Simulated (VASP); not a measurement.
# Mg3GaN (an interface model) in VASP: work function with PBE+D3(BJ)

Aim: the work function of Mg3GaN (an interface model) with PBE+D3(BJ).

Program: VASP 6.6.1. These are calculated values, not measurements. Logs are shortened: lines on timing, memory, paths and dates and some standing lists are left out, and cuts for length are marked.

## 1. Starting point

The cell holds a interface, 5 atoms: a = 3.134 Å, b = 3.134 Å, c = 21.986 Å, α = 90.00°, β = 90.00°, γ = 120.00°.

The cell was built by a generator and needn't be a form met in nature.

## 2. Work function, PBE+D3(BJ)

The input, INCAR:

```
SYSTEM = Mg3GaN
PREC = Accurate
ENCUT = 520
EDIFF = 1E-7
ISMEAR = 1
SIGMA = 0.1
LREAL = .False.
LASPH = .True.
NELM = 100
ALGO = Fast
ISIF = 2
LWAVE = .False.
LCHARG = .True.
LDIPOL = .True.
IDIPOL = 3
DIPOL = 0.5 0.5 0.533
GGA = PE
IVDW = 12
LVHAR = .True.
LVACPOTAV = .True.
KPAR = 2
```

The input, KPOINTS:

```
regular mesh
0
Gamma
  12 12 1
  0 0 0
```

The input, POSCAR:

```
Mg3GaN                                  
1.0
    3.1343704200      0.0000000000      0.0000000000
   -1.5671852100      2.7144444300      0.0000000000
    0.0000000000      0.0000000000     21.9859595600
  Mg              Ga              N             
     3     1     1
Selective dynamics
Direct
     0.6666669999999968    0.3333330000000032    0.3183850100000001   F   F   F
     0.3333330000000032    0.6666669999999968    0.4377356310584096   T   T   T
     0.6666669999999968    0.3333330000000032    0.5563286907120185   T   T   T
     0.6666669999999968    0.3333330000000032    0.7174808305019713   T   T   T
     0.0000000000000000    0.0000000000000000    0.7200384215993221   T   T   T
```

Potentials or basis: VASP PAW PBE potentials, release 64 (Mg, Ga_d, N).

Launch:

```
cat potpaw_PBE.64/Mg/POTCAR potpaw_PBE.64/Ga_d/POTCAR potpaw_PBE.64/N/POTCAR > POTCAR
mpirun -np 2 vasp_std > vasp.out
```

OUTCAR:

```text
SYSTEM = Mg3GaN
   PREC = Accurate
   ENCUT = 520
   EDIFF = 1E-7
   ISMEAR = 1
   LREAL = .False.
   LASPH = .True.
   NELM = 100
   ISIF = 2
   GGA = PE
   IVDW = 12
 IVDW          = 12

 ion  position               nearest neighbor table
   1  0.667  0.333  0.318-   2 3.19   2 3.19   2 3.19
   2  0.333  0.667  0.438-   3 3.17   3 3.17   3 3.17   1 3.19   1 3.19   1 3.19
   3  0.667  0.333  0.556-   2 3.17   2 3.17   2 3.17
   4  0.667  0.333  0.717-   5 1.81   5 1.81   5 1.81
   5  0.000  0.000  0.720-   4 1.81   4 1.81   4 1.81

  LATTYP: Found a hexagonal cell.
 ALAT       =     3.1343704200
 C/A-ratio  =     7.0144739179

  Lattice vectors:

 A1 = (   3.1343704200,   0.0000000000,   0.0000000000)
 A2 = (  -1.5671852100,   2.7144444300,   0.0000000000)
 A3 = (   0.0000000000,   0.0000000000,  21.9859595600)

Analysis of symmetry for initial positions (statically):
=====================================================================
 Subroutine PRICEL returns:
 Original cell was already a primitive cell.

 Routine SETGRP: Setting up the symmetry group for a
 hexagonal supercell.

 Subroutine GETGRP returns: Found  6 space group operations
 (whereof  6 operations were pure point group operations)
 out of a pool of 24 trial point group operations.

The static configuration has the point symmetry C_3v.

Analysis of symmetry for dynamics (positions and initial velocities):
=====================================================================
 Subroutine PRICEL returns:
 Original cell was already a primitive cell.

 Routine SETGRP: Setting up the symmetry group for a
 hexagonal supercell.

 Subroutine GETGRP returns: Found  6 space group operations
 (whereof  6 operations were pure point group operations)
 out of a pool of 24 trial point group operations.

The dynamic configuration has the point symmetry C_3v.

Analysis of constrained symmetry for selective dynamics:
=====================================================================
 Subroutine PRICEL returns:
 Original cell was already a primitive cell.

 Routine SETGRP: Setting up the symmetry group for a
 hexagonal supercell.

 Subroutine GETGRP returns: Found  6 space group operations
 (whereof  6 operations were pure point group operations)
 out of a pool of 24 trial point group operations.

The constrained configuration has the point symmetry C_3v.

 Subroutine INISYM returns: Found  6 space group operations
 (whereof  6 operations are pure point group operations),
 and found     1 'primitive' translations

----------------------------------------------------------------------------------------

                                     Primitive cell

  volume of cell :     187.0582

  direct lattice vectors                    reciprocal lattice vectors
     3.134370420  0.000000000  0.000000000     0.319043338  0.184199755  0.000000000
    -1.567185210  2.714444430  0.000000000     0.000000000  0.368399511  0.000000000
     0.000000000  0.000000000 21.985959560     0.000000000  0.000000000  0.045483573

  length of vectors
     3.134370420  3.134370439 21.985959560     0.368399513  0.368399511  0.045483573

  position of ions in fractional coordinates (direct lattice)
     0.666667000  0.333333000  0.318385010
     0.333333000  0.666667000  0.437735631
     0.666667000  0.333333000  0.556328691
     0.666667000  0.333333000  0.717480831
     0.000000000  0.000000000  0.720038422

  ion indices of the primitive-cell ions
   primitive index   ion index
                 1           1
                 2           2
                 3           3
                 4           4
                 5           5

----------------------------------------------------------------------------------------

 KPOINTS: regular mesh

Automatic generation of k-mesh.
 Grid dimensions read from file:
 generate k-points for:   12   12    1

 Generating k-lattice:

  Cartesian coordinates                     Fractional coordinates (reciprocal lattice)
     0.026586945  0.015349980  0.000000000     0.083333333  0.000000000  0.000000000
     0.000000000  0.030699959  0.000000000     0.000000000  0.083333333  0.000000000
     0.000000000  0.000000000  0.045483573     0.000000000  0.000000000  1.000000000

  Length of vectors
     0.030699959  0.030699959  0.045483573

  Shift w.r.t. Gamma in fractional coordinates (k-lattice)
     0.000000000  0.000000000  0.000000000

 Subroutine IBZKPT returns following result:
 ===========================================

 Found     19 irreducible k-points:

 Following reciprocal coordinates:
            Coordinates               Weight
  0.000000  0.000000  0.000000      1.000000
  0.083333  0.000000  0.000000      6.000000
  0.166667 -0.000000  0.000000      6.000000
  0.250000  0.000000  0.000000      6.000000
  0.333333  0.000000  0.000000      6.000000
  0.416667 -0.000000  0.000000      6.000000
[... 11 lines left out ...]
  0.333333  0.250000  0.000000     12.000000
  0.333333  0.333333  0.000000      2.000000
   k-points           NKPTS =     19   k-points in BZ     NKDIM =     19   number of bands    NBANDS=     16
   number of dos      NEDOS =    301   number of ions     NIONS =      5
   total plane-waves  NPLWV =  96768
   dimension x,y,z NGX =    24 NGY =   24 NGZ =  168
   dimension x,y,z NGXF=    48 NGYF=   48 NGZF=  336
   ions per type =               3   1   1
   NGX,Y,Z   is equivalent  to a cutoff of  12.73, 12.73, 12.70 a.u.
   NGXF,Y,Z  is equivalent  to a cutoff of  25.46, 25.46, 25.41 a.u.
 SYSTEM =  Mg3GaN
   PREC   = accura    normal or accurate (medium, high low for compatibility)
   ISTART =      0    job   : 0-new  1-cont  2-samecut
   ICHARG =      2    charge: 1-file 2-atom 10-const
   ISPIN  =      1    spin polarized calculation?
   LNONCOLLINEAR =      F non collinear calculations
   LSORBIT =      F    spin-orbit coupling
   LASPH  =      T    aspherical Exc in radial PAW
   ENCUT  =  520.0 eV  38.22 Ry    6.18 a.u.   5.83  5.83 40.88*2*pi/ulx,y,z
   NELM   =    100;   NELMIN=  2; NELMDL= -5     # of ELM steps
   EDIFF  = 0.1E-06   stopping-criterion for ELM
   LREAL  =      F    real-space projection
   EDIFFG = 0.1E-05   stopping-criterion for IOM
   NSW    =      0    number of steps for IOM
   IBRION =     -1    ionic relax: 0-MD 1-quasi-New 2-CG
   NFREE  =      0    steps in history (QN), initial steepest desc. (CG)
   ISIF   =      2    stress and relaxation
   ISYM   =      2    0-nonsym 1-usesym 2-fastsym
   POTIM  = 0.5000    time-step for ionic-motion
   TEBEG  =    0.0;   TEEND  =   0.0 temperature during run
   PSTRESS=    0.0 pullay stress
   NELECT =      24.0000    total number of electrons
   NUPDOWN=      -1.0000    fix difference up-down
   EMIN   =  10.00;   EMAX   =-10.00  energy-range for DOS
   EFERMI =   0.00;   METHOD = LEGACY
   ISMEAR =     1;   SIGMA  =   0.10  broadening in eV -4-tet -1-fermi 0-gaus
   EFERMI_NEDOS =   21; number of points for ismear=-14 and -15
   IALGO  =     68    algorithm
   IMIX   =      4    mixing-type and parameters
     AMIX     =   0.40;   BMIX     =  1.00
     AMIX_MAG =   1.60;   BMIX_MAG =  1.00
  volume/ion in A,a.u.               =      37.41       252.47
  Fermi-wavevector in a.u.,A,eV,Ry     =   0.825695  1.560337  9.276075  0.681772
  Thomas-Fermi vector in A             =   1.937598
   LORBIT       =      0    0 simple, 1 ext, 2 COOP (PROOUT), +10 PAW based schemes
   GGA     = PE    functional components
   LHFCALC =     F    Hartree Fock is set to
   AEXX    =    0.0000 exact exchange contribution
   IVDW    =    12    specifies the selected vdW correction
   LEPSILON=     F    determine dielectric tensor
   LRPA    =     F    only Hartree local field effects (RPA)
 non-spin polarized calculation
 RMM-DIIS sequential band-by-band and
 Methfessel and Paxton  Order N= 1 SIGMA  =   0.10
  energy-cutoff  :      520.00
  volume of cell :      187.06
 maximum number of plane-waves:      5068
 NGX is ok and might be reduce to    24
   NGX = 11   NGY = 11   NGZ = 81

 dipolmoment           0.000000      0.000000      0.004267 electrons x Angstroem

 number of electron      24.0000005 magnetization

 dipolmoment           0.000000      0.000000     -0.001905 electrons x Angstroem

 Free energy of the ion-electron system (eV)
  ---------------------------------------------------
  ext. energy  EPLUGINS =         0.00000000
  ---------------------------------------------------
  free energy    TOTEN  =       -15.29918624 eV

  energy without entropy =      -15.29594603  energy(sigma->0) =      -15.29810617

 E-fermi :  -0.1006     XC(G=0):  -5.3696

 val. band max:       -0.1144410936   @ k =   0.1667   0.0833   0.0000
 cond. band min:      -0.0756472015   @ k =   0.3333   0.2500   0.0000
 fundamental gap:      0.0387938921
 Fermi energy:        -0.1006453381

 k-point     1 :       0.0000    0.0000    0.0000
  band No.  band energies     occupation
      1     -17.4107      2.00000
      2     -15.1262      2.00000
      3     -15.1262      2.00000
      4     -14.7794      2.00000
      5     -14.7794      2.00000
      6     -14.1622      2.00000
[... 8 lines left out ...]
     15       2.1713      0.00000
     16       3.1920      0.00000

 k-point     2 :       0.0833    0.0000    0.0000
  band No.  band energies     occupation
      1     -17.3490      2.00000
      2     -15.1277      2.00000
      3     -15.1024      2.00000
      4     -14.7904      2.00000
      5     -14.7808      2.00000
      6     -14.1283      2.00000
[... 8 lines left out ...]
     15       2.3596      0.00000
     16       3.3200      0.00000
[... 292 lines left out ...]
      5     -14.7474      2.00000
      6     -12.6591      2.00000
[... 8 lines left out ...]
     15       1.9077      0.00000
     16       2.5546      0.00000

 k-point    19 :       0.3333    0.3333    0.0000
  band No.  band energies     occupation
      1     -16.5336      2.00000
      2     -15.0330      2.00000
      3     -14.9119      2.00000
      4     -14.8487      2.00000
      5     -14.7477      2.00000
      6     -12.5379      2.00000
[... 8 lines left out ...]
     15       1.7589     -0.00000
     16       2.6357      0.00000

------------------------ aborting loop because EDIFF is reached ----------------------------------------

 Edisp (eV)   -0.97417

 E8    (eV) :    -0.4290

  FORCE on cell =-STRESS in cart. coord.  units (eV):
  Direction    XX          YY          ZZ          XY          YZ          ZX
  --------------------------------------------------------------------------------------
  -------------------------------------------------------------------------------------
  Total       1.72513     1.72513    -0.02883     0.00000     0.00000     0.00000
  in kB      14.77592    14.77592    -0.24696     0.00000     0.00000     0.00000
  external pressure =        9.77 kB  Pullay stress =        0.00 kB

 VOLUME and BASIS-vectors are now :
 -----------------------------------------------------------------------------
  energy-cutoff  :      520.00
  volume of cell :      187.06
      direct lattice vectors                 reciprocal lattice vectors
     3.134370420  0.000000000  0.000000000     0.319043338  0.184199755  0.000000000
    -1.567185210  2.714444430  0.000000000     0.000000000  0.368399511  0.000000000
     0.000000000  0.000000000 21.985959560     0.000000000  0.000000000  0.045483573

 POSITION                                       TOTAL-FORCE (eV/Angst)
 -----------------------------------------------------------------------------------
      1.56719      0.90481      7.00000         0.000000     -0.000000      0.001815
     -0.00000      1.80963      9.62404         0.000000     -0.000000     -0.007829
      1.56719      0.90481     12.23142         0.000000     -0.000000      0.008970
      1.56719      0.90481     15.77450        -0.000000      0.000000      0.015436
      0.00000      0.00000     15.83074         0.000000      0.000000     -0.018392
 -----------------------------------------------------------------------------------
    total drift:                               -0.000224      0.000131     -0.000193

  FREE ENERGIE OF THE ION-ELECTRON SYSTEM (eV)
  ---------------------------------------------------
  free  energy   TOTEN  =       -16.2733525865 eV

  energy  without entropy=      -16.2701123746  energy(sigma->0) =      -16.27227252

 vacuum level on the upper side and lower side of the slab         3.650         3.690
```

Run time: 34 s. Hardware: 2 MPI ranks of Intel Xeon 6975P-C (Granite Rapids), shared host; peak memory 0.32 GiB.

Results:

```
Free energy                     : -16.2734 eV
Largest force                   : 0.018 eV/Å
Band gap on the k mesh          : none (metal or under the smearing width)
Dispersion energy per atom      : -0.195 eV
Work function of the upper face : 3.75 eV
Work function of the lower face : 3.79 eV
```

Forces in eV/Å, atoms in the order of the input:
```
Mg   0.000  0.000  0.002
Mg   0.000  0.000 -0.008
Mg   0.000  0.000  0.009
Ga   0.000  0.000  0.015
N    0.000  0.000 -0.018
```

Levels at points of the mesh, in eV from the Fermi level:
```
           k point  band 8  band 9  band 10  band 11  band 12  band 13  band 14  band 15  band 16
(0.00, 0.00, 0.00)   -5.47   -4.66    -3.10    -1.87    -1.87    -0.97     0.94     2.27     3.29
(0.50, 0.00, 0.00)   -3.84   -2.25    -1.71    -1.58    -0.70    -0.03     1.47     1.57     3.62
```
